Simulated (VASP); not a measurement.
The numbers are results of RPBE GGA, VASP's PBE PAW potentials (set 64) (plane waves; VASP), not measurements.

Input for VASP

**POSCAR**
```
HfS2
1
    1.8589202602    -3.2197441128     0.0000000000
    1.8589202602     3.2197441128     0.0000000000
    0.0000000000     0.0000000000     7.3155331155
Hf S
1 2
Direct
  0.0000000000   0.0000000000   1.0000000000
  0.3333330000   0.6666670000   0.1992816783
  0.6666670000   0.3333330000   0.8007183217
```

### INCAR
```
! general
SYSTEM  = HfS2
PREC    = Accurate
ENCUT   = 520
LREAL   = .FALSE.
LASPH   = .TRUE.

! electronic loop
EDIFF   = 1E-7
NELM    = 100
ALGO    = Normal
LMAXMIX = 6

! smearing
ISMEAR  = 0
SIGMA   = 0.05

! functional
GGA     = RP

! ions
IBRION  = 2
NSW     = 30
ISIF    = 4
EDIFFG  = -0.01

! output
LWAVE   = .FALSE.
LCHARG  = .FALSE.
```

File KPOINTS:
```
Automatic mesh
0
Gamma
7 7 3
0 0 0
```

POTCAR, in this order: Hf_pv S (PBE.64 set). Program: vasp_std.

Output of the run:

File OSZICAR:
```
       N       E                     dE             d eps       ncg     rms          rms(c)
DAV:   1     0.105515034307E+03    0.10552E+03   -0.10678E+04   616   0.125E+03
DAV:   2    -0.166082221852E+02   -0.12212E+03   -0.11887E+03   796   0.254E+02
DAV:   3    -0.239057488381E+02   -0.72975E+01   -0.72807E+01   845   0.580E+01
DAV:   4    -0.240124387675E+02   -0.10669E+00   -0.10664E+00   839   0.798E+00
DAV:   5    -0.240154579718E+02   -0.30192E-02   -0.30190E-02   860   0.121E+00    0.437E+01
DAV:   6    -0.220664363962E+02    0.19490E+01   -0.65896E+00   733   0.125E+01    0.344E+01
DAV:   7    -0.220420172508E+02    0.24419E-01   -0.18138E+00   880   0.841E+00    0.427E+00
DAV:   8    -0.219830190503E+02    0.58998E-01   -0.33552E-01   705   0.337E+00    0.160E+00
DAV:   9    -0.219802625674E+02    0.27565E-02   -0.23563E-02   838   0.109E+00    0.875E-01
DAV:  10    -0.219802126461E+02    0.49921E-04   -0.34621E-03   831   0.340E-01    0.302E-01
DAV:  11    -0.219801903610E+02    0.22285E-04   -0.46369E-04   810   0.150E-01    0.265E-01
DAV:  12    -0.219801741399E+02    0.16221E-04   -0.59561E-05   837   0.519E-02    0.756E-02
DAV:  13    -0.219801687662E+02    0.53738E-05   -0.16063E-05   831   0.286E-02    0.241E-02
DAV:  14    -0.219801680658E+02    0.70040E-06   -0.10610E-06   859   0.886E-03    0.603E-03
DAV:  15    -0.219801679883E+02    0.77518E-07   -0.34025E-07   764   0.437E-03
   1 F= -.21980168E+02 E0= -.21980168E+02  d E =-.219802E+02
       N       E                     dE             d eps       ncg     rms          rms(c)
DAV:   1    -0.219893398215E+02   -0.91718E-02   -0.77439E-01   600   0.492E+00    0.106E+00
DAV:   2    -0.219903550879E+02   -0.10153E-02   -0.38348E-02   656   0.128E+00    0.606E-01
DAV:   3    -0.219898976036E+02    0.45748E-03   -0.15816E-03   831   0.264E-01    0.254E-01
DAV:   4    -0.219897367791E+02    0.16082E-03   -0.48690E-04   775   0.122E-01    0.103E-01
DAV:   5    -0.219897055698E+02    0.31209E-04   -0.75466E-05   782   0.520E-02    0.324E-02
DAV:   6    -0.219896923395E+02    0.13230E-04   -0.17954E-05   845   0.273E-02    0.158E-02
DAV:   7    -0.219896901353E+02    0.22042E-05   -0.34489E-06   845   0.114E-02    0.991E-03
DAV:   8    -0.219896895620E+02    0.57332E-06   -0.56142E-07   822   0.444E-03    0.202E-03
DAV:   9    -0.219896891899E+02    0.37202E-06   -0.64855E-07   845   0.500E-03    0.147E-03
DAV:  10    -0.219896891907E+02   -0.75215E-09   -0.13801E-08   531   0.871E-04
   2 F= -.21989689E+02 E0= -.21989689E+02  d E =-.952120E-02
       N       E                     dE             d eps       ncg     rms          rms(c)
DAV:   1    -0.219943760868E+02   -0.46869E-02   -0.14263E+00   600   0.669E+00    0.147E+00
DAV:   2    -0.219962384452E+02   -0.18624E-02   -0.70768E-02   614   0.173E+00    0.850E-01
DAV:   3    -0.219954087490E+02    0.82970E-03   -0.28544E-03   839   0.359E-01    0.351E-01
DAV:   4    -0.219950857750E+02    0.32297E-03   -0.91150E-04   733   0.166E-01    0.141E-01
DAV:   5    -0.219950222159E+02    0.63559E-04   -0.15158E-04   796   0.729E-02    0.455E-02
DAV:   6    -0.219949945869E+02    0.27629E-04   -0.33594E-05   824   0.366E-02    0.203E-02
DAV:   7    -0.219949890840E+02    0.55029E-05   -0.80548E-06   859   0.170E-02    0.131E-02
DAV:   8    -0.219949878139E+02    0.12701E-05   -0.12692E-06   841   0.671E-03    0.222E-03
DAV:   9    -0.219949872190E+02    0.59489E-06   -0.11041E-06   831   0.618E-03    0.208E-03
DAV:  10    -0.219949872255E+02   -0.65193E-08   -0.29159E-08   559   0.122E-03
   3 F= -.21994987E+02 E0= -.21994987E+02  d E =-.148192E-01
       N       E                     dE             d eps       ncg     rms          rms(c)
DAV:   1    -0.219950187210E+02   -0.31502E-04   -0.11294E-02   614   0.594E-01    0.131E-01
DAV:   2    -0.219950318374E+02   -0.13116E-04   -0.54341E-04   642   0.152E-01    0.735E-02
DAV:   3    -0.219950255217E+02    0.63157E-05   -0.25206E-05   817   0.332E-02    0.282E-02
DAV:   4    -0.219950240162E+02    0.15055E-05   -0.64999E-06   782   0.144E-02    0.113E-02
DAV:   5    -0.219950236726E+02    0.34364E-06   -0.10296E-06   803   0.594E-03    0.348E-03
DAV:   6    -0.219950234149E+02    0.25770E-06   -0.24943E-07   782   0.319E-03    0.184E-03
DAV:   7    -0.219950233588E+02    0.56056E-07   -0.50896E-08   524   0.143E-03
   4 F= -.21995023E+02 E0= -.21995023E+02  d E =-.148554E-01
       N       E                     dE             d eps       ncg     rms          rms(c)
DAV:   1    -0.220077416920E+02   -0.12718E-01   -0.56170E-01   600   0.514E+00    0.853E-01
DAV:   2    -0.220001874829E+02    0.75542E-02   -0.26119E-02   789   0.112E+00    0.376E-01
DAV:   3    -0.219985510503E+02    0.16364E-02   -0.38751E-03   787   0.346E-01    0.186E-01
DAV:   4    -0.219980116385E+02    0.53941E-03   -0.67132E-04   789   0.152E-01    0.107E-01
DAV:   5    -0.219977408383E+02    0.27080E-03   -0.42160E-04   754   0.110E-01    0.431E-02
DAV:   6    -0.219976757247E+02    0.65114E-04   -0.66690E-05   859   0.504E-02    0.211E-02
DAV:   7    -0.219976554350E+02    0.20290E-04   -0.24053E-05   838   0.266E-02    0.112E-02
DAV:   8    -0.219976525385E+02    0.28965E-05   -0.38339E-06   845   0.118E-02    0.398E-03
DAV:   9    -0.219976521298E+02    0.40872E-06   -0.55723E-07   852   0.537E-03    0.209E-03
DAV:  10    -0.219976521432E+02   -0.13405E-07   -0.17403E-08   552   0.885E-04
   5 F= -.21997652E+02 E0= -.21997652E+02  d E =-.262878E-02
       N       E                     dE             d eps       ncg     rms          rms(c)
DAV:   1    -0.220018640926E+02   -0.42120E-02   -0.20963E-01   600   0.314E+00    0.519E-01
DAV:   2    -0.219990506859E+02    0.28134E-02   -0.97655E-03   782   0.685E-01    0.227E-01
DAV:   3    -0.219984463330E+02    0.60435E-03   -0.14376E-03   780   0.210E-01    0.114E-01
DAV:   4    -0.219982331836E+02    0.21315E-03   -0.25541E-04   790   0.928E-02    0.646E-02
DAV:   5    -0.219981268069E+02    0.10638E-03   -0.15941E-04   761   0.668E-02    0.262E-02
DAV:   6    -0.219980994702E+02    0.27337E-04   -0.26568E-05   866   0.305E-02    0.129E-02
DAV:   7    -0.219980911418E+02    0.83284E-05   -0.93444E-06   831   0.159E-02    0.688E-03
DAV:   8    -0.219980899144E+02    0.12274E-05   -0.15398E-06   852   0.724E-03    0.242E-03
DAV:   9    -0.219980897267E+02    0.18765E-06   -0.18833E-07   765   0.310E-03    0.122E-03
DAV:  10    -0.219980897356E+02   -0.88476E-08   -0.90269E-09   440   0.681E-04
   6 F= -.21998090E+02 E0= -.21998090E+02  d E =-.306638E-02
```

OUTCAR:
```
------------------------ aborting loop because EDIFF is reached ----------------------------------------
  FORCE on cell =-STRESS in cart. coord.  units (eV):
  Direction    XX          YY          ZZ          XY          YZ          ZX
  --------------------------------------------------------------------------------------
  Total        0.0250738      0.0250738      0.0234704      0.0000000      0.0000000      0.0000000
  in kB        0.4587461      0.4587460      0.4294101      0.0000000      0.0000000      0.0000000
  external PRESSURE =       0.4489674 kB  Pullay stress =       0.0000000 kB
  volume of cell :       87.57
      direct lattice vectors                 reciprocal lattice vectors
     1.839596250 -3.186273979  0.000000000     0.271798771 -0.156923103  0.000000000
     1.839596250  3.186273979 -0.000000000     0.271798771  0.156923103 -0.000000000
    -0.000000000  0.000000000  7.470032074    -0.000000000  0.000000000  0.133868234
  FREE ENERGIE OF THE ION-ELECTRON SYSTEM (eV)
  ---------------------------------------------------
  free  energy   TOTEN  =       -21.9980897356 eV

  energy  without entropy=      -21.9980897356  energy(sigma->0) =      -21.99808974

 reached required accuracy - stopping structural energy minimisation
```
(Selected blocks of OUTCAR.)

**CONTCAR**
```
HfS2
   1.00000000000000
     1.8395962504540098   -3.1862739791783508    0.0000000000000000
     1.8395962504540098    3.1862739791783508   -0.0000000000000000
    -0.0000000000000000    0.0000000000000000    7.4700320740741857
  Hf              S
     1     2
Direct
     0.0000000000000000    0.0000000000000000    1.0000000000000000
     0.3333330000000032    0.6666669999999968    0.1933712926484617
     0.6666669999999968    0.3333330000000032    0.8066287073515382
```

Without a dispersion term in the relaxation, distances and binding between the weakly bound layers, chains or molecules are unreliable, and so is what depends on them.

The compound is HfS2 in the 1T layered structure. This cell is one point of a volume scan, at 1.03 of the reference volume. Symmetry was kept, so distortions that lower it aren't found.
